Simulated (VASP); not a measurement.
# ScAlN2 (P4/mmm) in VASP: a series of runs

One crystal, ScAlN2, is run at these levels: r2SCAN; tasks: single point, relaxation of cell and atoms.

All numbers are computed with VASP 6.6.1; they aren't measurements. Logs are shortened: lines on timing, memory, paths and dates and some standing lists are left out, and cuts for length are marked.

## Step 1: The structure

Symmetry: P4/mmm, No. 123, tetragonal system. Conventional cell: a = 3.046 Å, b = 3.046 Å, c = 4.319 Å, α = 90.00°, β = 90.00°, γ = 90.00°. Sc (site symmetry 4/mmm) is surrounded by 6 N at 2.15 to 2.16 Å. Around Al (site symmetry 4/mmm) lie 6 N at 2.15 to 2.16 Å. Around N (site symmetry 4/mmm) lie 4 Al at 2.15 Å and 2 Sc at 2.16 Å. N (site symmetry 4/mmm) is surrounded by 4 Sc at 2.15 Å and 2 Al at 2.16 Å.

The cell was built by a generator and needn't be a form met in nature.

## Step 2: Single point, r2SCAN

File POSCAR:

```
ScAlN2
1.0
    3.0457747422      0.0000000000      0.0000000000
    0.0000000000      3.0457747422      0.0000000000
    0.0000000000      0.0000000000      4.3191661640
Sc Al N
1 1 2
Direct
    0.0000000000      0.0000000000      0.0000000000
    0.5000000000      0.5000000000      0.5000000000
    0.0000000000      0.0000000000      0.5000000000
    0.5000000000      0.5000000000      0.0000000000
```

File INCAR.step1:

```
PREC = Accurate
ENCUT = 520
ISMEAR = 0
SIGMA = 0.02
LREAL = F
LASPH = T
NELM = 60
NBANDS = 20
GGA = PE
ALGO = Normal
EDIFF = 1E-4
LWAVE = T
LCHARG = F
```

File INCAR.step2:

```
PREC = Accurate
ENCUT = 520
EDIFF = 1E-7
ISMEAR = 0
SIGMA = 0.02
LREAL = F
LASPH = T
NELM = 60
ALGO = Normal
ISIF = 2
LWAVE = F
LCHARG = F
METAGGA = R2SCAN
LMIXTAU = T
NBANDS = 20
ISTART = 1
```

File KPOINTS:

```
regular mesh
0
Gamma
  8 8 6
```

Potentials or basis: VASP PAW PBE potentials, release 64 (Sc_sv, Al, N).

Started as:

```bash
$ cat potpaw_PBE.64/Sc_sv/POTCAR potpaw_PBE.64/Al/POTCAR potpaw_PBE.64/N/POTCAR > POTCAR
$ cp INCAR.step1 INCAR
$ mpirun -np 1 vasp_std > vasp.out
$ cp INCAR.step2 INCAR
$ mpirun -np 1 vasp_std > vasp.out
```

OUTCAR:

```text
PREC = Accurate
   ENCUT = 520
   EDIFF = 1E-7
   ISMEAR = 0
   LREAL = F
   LASPH = T
   NELM = 60
   ISIF = 2
   METAGGA = R2SCAN
   ISTART = 1

 ion  position               nearest neighbor table
   1  0.000  0.000  0.000-   4 2.15   4 2.15   4 2.15   4 2.15   3 2.16   3 2.16   2 3.05   2 3.05
                             2 3.05   2 3.05   2 3.05   2 3.05   2 3.05   2 3.05
   2  0.500  0.500  0.500-   3 2.15   3 2.15   3 2.15   3 2.15   4 2.16   4 2.16   1 3.05   1 3.05
                             1 3.05   1 3.05   1 3.05   1 3.05   1 3.05   1 3.05
   3  0.000  0.000  0.500-   2 2.15   2 2.15   2 2.15   2 2.15   1 2.16   1 2.16
   4  0.500  0.500  0.000-   1 2.15   1 2.15   1 2.15   1 2.15   2 2.16   2 2.16

  LATTYP: Found a simple tetragonal cell.
 ALAT       =     3.0457747422
 C/A-ratio  =     1.4180845695

  Lattice vectors:

 A1 = (   3.0457747422,   0.0000000000,   0.0000000000)
 A2 = (   0.0000000000,   3.0457747422,   0.0000000000)
 A3 = (   0.0000000000,   0.0000000000,   4.3191661640)

Analysis of symmetry for initial positions (statically):
=====================================================================
 Subroutine PRICEL returns:
 Original cell was already a primitive cell.

 Routine SETGRP: Setting up the symmetry group for a
 simple tetragonal supercell.

 Subroutine GETGRP returns: Found 16 space group operations
 (whereof 16 operations were pure point group operations)
 out of a pool of 16 trial point group operations.

The static configuration has the point symmetry D_4h.

Analysis of symmetry for dynamics (positions and initial velocities):
=====================================================================
 Subroutine PRICEL returns:
 Original cell was already a primitive cell.

 Routine SETGRP: Setting up the symmetry group for a
 simple tetragonal supercell.

 Subroutine GETGRP returns: Found 16 space group operations
 (whereof 16 operations were pure point group operations)
 out of a pool of 16 trial point group operations.

The dynamic configuration has the point symmetry D_4h.

 Subroutine INISYM returns: Found 16 space group operations
 (whereof 16 operations are pure point group operations),
 and found     1 'primitive' translations

----------------------------------------------------------------------------------------

                                     Primitive cell

  volume of cell :      40.0678

  direct lattice vectors                    reciprocal lattice vectors
     3.045774742  0.000000000  0.000000000     0.328323689  0.000000000  0.000000000
     0.000000000  3.045774742  0.000000000     0.000000000  0.328323689  0.000000000
     0.000000000  0.000000000  4.319166164     0.000000000  0.000000000  0.231526170

  length of vectors
     3.045774742  3.045774742  4.319166164     0.328323689  0.328323689  0.231526170

  position of ions in fractional coordinates (direct lattice)
     0.000000000  0.000000000  0.000000000
     0.500000000  0.500000000  0.500000000
     0.000000000  0.000000000  0.500000000
     0.500000000  0.500000000  0.000000000

  ion indices of the primitive-cell ions
   primitive index   ion index
                 1           1
                 2           2
                 3           3
                 4           4

----------------------------------------------------------------------------------------

 KPOINTS: regular mesh

Automatic generation of k-mesh.
 Grid dimensions read from file:
 generate k-points for:    8    8    6

 Generating k-lattice:

  Cartesian coordinates                     Fractional coordinates (reciprocal lattice)
     0.041040461  0.000000000  0.000000000     0.125000000  0.000000000  0.000000000
     0.000000000  0.041040461  0.000000000     0.000000000  0.125000000  0.000000000
     0.000000000  0.000000000  0.038587695     0.000000000  0.000000000  0.166666667

  Length of vectors
     0.041040461  0.041040461  0.038587695

  Shift w.r.t. Gamma in fractional coordinates (k-lattice)
     0.000000000  0.000000000  0.000000000

 Subroutine IBZKPT returns following result:
 ===========================================

 Found     60 irreducible k-points:

 Following reciprocal coordinates:
            Coordinates               Weight
  0.000000  0.000000  0.000000      1.000000
  0.125000  0.000000  0.000000      4.000000
  0.250000  0.000000  0.000000      4.000000
  0.375000  0.000000  0.000000      4.000000
  0.500000  0.000000  0.000000      2.000000
  0.125000  0.125000  0.000000      4.000000
[... 16 lines left out ...]
  0.375000  0.125000  0.166667     16.000000
  0.500000  0.125000  0.166667      8.000000
 [... further k-points ...]
   k-points           NKPTS =     60   k-points in BZ     NKDIM =     60   number of bands    NBANDS=     20
   number of dos      NEDOS =    301   number of ions     NIONS =      4
   total plane-waves  NPLWV =  18432
   dimension x,y,z NGX =    24 NGY =   24 NGZ =   32
   dimension x,y,z NGXF=    48 NGYF=   48 NGZF=   64
   ions per type =               1   1   2
   NGX,Y,Z   is equivalent  to a cutoff of  13.10, 13.10, 12.32 a.u.
   NGXF,Y,Z  is equivalent  to a cutoff of  26.20, 26.20, 24.63 a.u.
 SYSTEM =  unknown system
   PREC   = accura    normal or accurate (medium, high low for compatibility)
   ISTART =      1    job   : 0-new  1-cont  2-samecut
   ICHARG =      0    charge: 1-file 2-atom 10-const
   ISPIN  =      1    spin polarized calculation?
   LNONCOLLINEAR =      F non collinear calculations
   LSORBIT =      F    spin-orbit coupling
   LASPH  =      T    aspherical Exc in radial PAW
   ENCUT  =  520.0 eV  38.22 Ry    6.18 a.u.   5.66  5.66  8.03*2*pi/ulx,y,z
   NELM   =     60;   NELMIN=  2; NELMDL=  0     # of ELM steps
   EDIFF  = 0.1E-06   stopping-criterion for ELM
   LREAL  =      F    real-space projection
   EDIFFG = 0.1E-05   stopping-criterion for IOM
   NSW    =      0    number of steps for IOM
   IBRION =     -1    ionic relax: 0-MD 1-quasi-New 2-CG
   NFREE  =      0    steps in history (QN), initial steepest desc. (CG)
   ISIF   =      2    stress and relaxation
   ISYM   =      2    0-nonsym 1-usesym 2-fastsym
   POTIM  = 0.5000    time-step for ionic-motion
   TEBEG  =    0.0;   TEEND  =   0.0 temperature during run
   PSTRESS=    0.0 pullay stress
   NELECT =      24.0000    total number of electrons
   NUPDOWN=      -1.0000    fix difference up-down
   EMIN   =  10.00;   EMAX   =-10.00  energy-range for DOS
   EFERMI =   0.00;   METHOD = LEGACY
   ISMEAR =     0;   SIGMA  =   0.02  broadening in eV -4-tet -1-fermi 0-gaus
   EFERMI_NEDOS =   21; number of points for ismear=-14 and -15
   IALGO  =     38    algorithm
   IMIX   =      4    mixing-type and parameters
     AMIX     =   0.40;   BMIX     =  1.00
     AMIX_MAG =   1.60;   BMIX_MAG =  1.00
  volume/ion in A,a.u.               =      10.02        67.60
  Fermi-wavevector in a.u.,A,eV,Ry     =   1.380003  2.607828 25.911054  1.904409
  Thomas-Fermi vector in A             =   2.504920
   LORBIT       =      0    0 simple, 1 ext, 2 COOP (PROOUT), +10 PAW based schemes
   METAGGA = R2SCAN    functional components
   LHFCALC =     F    Hartree Fock is set to
   AEXX    =    0.0000 exact exchange contribution
   IVDW    =     0    specifies the selected vdW correction
   LEPSILON=     F    determine dielectric tensor
   LRPA    =     F    only Hartree local field effects (RPA)
 non-spin polarized calculation
 Gauss-broadening in eV      SIGMA  =   0.02
  energy-cutoff  :      520.00
  volume of cell :       40.07
 maximum number of plane-waves:      1095
 NGX is ok and might be reduce to    24
   NGX = 11   NGY = 11   NGZ = 17

 number of electron      24.0000009 magnetization

 Free energy of the ion-electron system (eV)
  ---------------------------------------------------
  ext. energy  EPLUGINS =         0.00000000
  ---------------------------------------------------
  free energy    TOTEN  =       -42.90959482 eV

  energy without entropy =      -42.90959482  energy(sigma->0) =      -42.90959482

 E-fermi :   7.6002     XC(G=0): -12.6875

 val. band max:        7.3507793591   @ k =   0.0000   0.0000   0.0000
 cond. band min:       8.4784379428   @ k =   0.0000   0.0000   0.0000
 fundamental gap:      1.1276585837
 Fermi energy:         7.6001717652

 k-point     1 :       0.0000    0.0000    0.0000
  band No.  band energies     occupation
      1     -42.2798      2.00000
      2     -20.1164      2.00000
      3     -19.8275      2.00000
      4     -19.8275      2.00000
      5      -9.1438      2.00000
      6      -6.7939      2.00000
[... 12 lines left out ...]
     19      15.8896      0.00000
     20      18.4993      0.00000

 k-point     2 :       0.1250    0.0000    0.0000
  band No.  band energies     occupation
      1     -42.2713      2.00000
      2     -20.1070      2.00000
      3     -19.9265      2.00000
      4     -19.8149      2.00000
      5      -8.9517      2.00000
      6      -6.6816      2.00000
[... 12 lines left out ...]
     19      16.3978      0.00000
     20      18.9595      0.00000

 k-point     3 :       0.2500    0.0000    0.0000
  band No.  band energies     occupation
      1     -42.2509      2.00000
      2     -20.1572      2.00000
      3     -20.0842      2.00000
      4     -19.7841      2.00000
      5      -8.4389      2.00000
      6      -6.4321      2.00000
[... 12 lines left out ...]
     19      17.1824      0.00000
     20      19.1274      0.00000

 k-point     4 :       0.3750    0.0000    0.0000
  band No.  band energies     occupation
      1     -42.2303      2.00000
      2     -20.3773      2.00000
      3     -20.0613      2.00000
      4     -19.7530      2.00000
      5      -7.7953      2.00000
      6      -6.2720      2.00000
[... 429 lines left out ...]
 k-point    23 :       0.3750    0.1250    0.1667
  band No.  band energies     occupation
      1     -42.2221      2.00000
      2     -20.3486      2.00000
      3     -20.0719      2.00000
      4     -19.8330      2.00000
      5      -7.5282      2.00000
      6      -6.3344      2.00000
[... 12 lines left out ...]
     19      16.1925      0.00000
     20      18.1443      0.00000

 k-point    24 :       0.5000    0.1250    0.1667
  band No.  band energies     occupation
      1     -42.2136      2.00000
      2     -20.4342      2.00000
      3     -20.0620      2.00000
      4     -19.8176      2.00000
      5      -7.1864      2.00000
      6      -6.3663      2.00000
[... 12 lines left out ...]
     19      16.5006      0.00000
     20      17.9342      0.00000

 [... further k-points ...]
[... 5 lines left out ...]
  --------------------------------------------------------------------------------------
  -------------------------------------------------------------------------------------
  Total        0.2181941      0.2181941      0.2116750      0.0000000      0.0000000     -0.0000000
  in kB        8.7248540      8.7248540      8.4641761      0.0000000      0.0000000     -0.0000000
  external PRESSURE =       8.6379614 kB  Pullay stress =       0.0000000 kB

 VOLUME and BASIS-vectors are now :
 -----------------------------------------------------------------------------
  energy-cutoff  :      520.00
  volume of cell :       40.07
      direct lattice vectors                 reciprocal lattice vectors
     3.045774742  0.000000000  0.000000000     0.328323689  0.000000000  0.000000000
     0.000000000  3.045774742  0.000000000     0.000000000  0.328323689  0.000000000
     0.000000000  0.000000000  4.319166164     0.000000000  0.000000000  0.231526170

 POSITION                                       TOTAL-FORCE (eV/Angst)
 -----------------------------------------------------------------------------------
      0.00000      0.00000      0.00000         0.000000      0.000000      0.000000
      1.52289      1.52289      2.15958         0.000000      0.000000      0.000000
      0.00000      0.00000      2.15958         0.000000      0.000000      0.000000
      1.52289      1.52289      0.00000         0.000000      0.000000      0.000000
 -----------------------------------------------------------------------------------
    total drift:                                0.000000     -0.000000     -0.000000

  FREE ENERGIE OF THE ION-ELECTRON SYSTEM (eV)
  ---------------------------------------------------
  free  energy   TOTEN  =       -42.9095948169 eV

  energy  without entropy=      -42.9095948169  energy(sigma->0) =      -42.90959482
```

Run time: 92 s. Hardware: 1 thread of Intel Xeon Platinum 8488C (Sapphire Rapids), shared host; peak memory 0.19 GiB.

What came out:

```
Free energy            : -42.9096 eV
Pressure               : 0.9 GPa
Band gap on the k mesh : 1.13 eV, direct
```

Caveat: the PAW data sets were made with another functional, which shifts forces and pressure a little.

(Continued in part 2 of 2.)
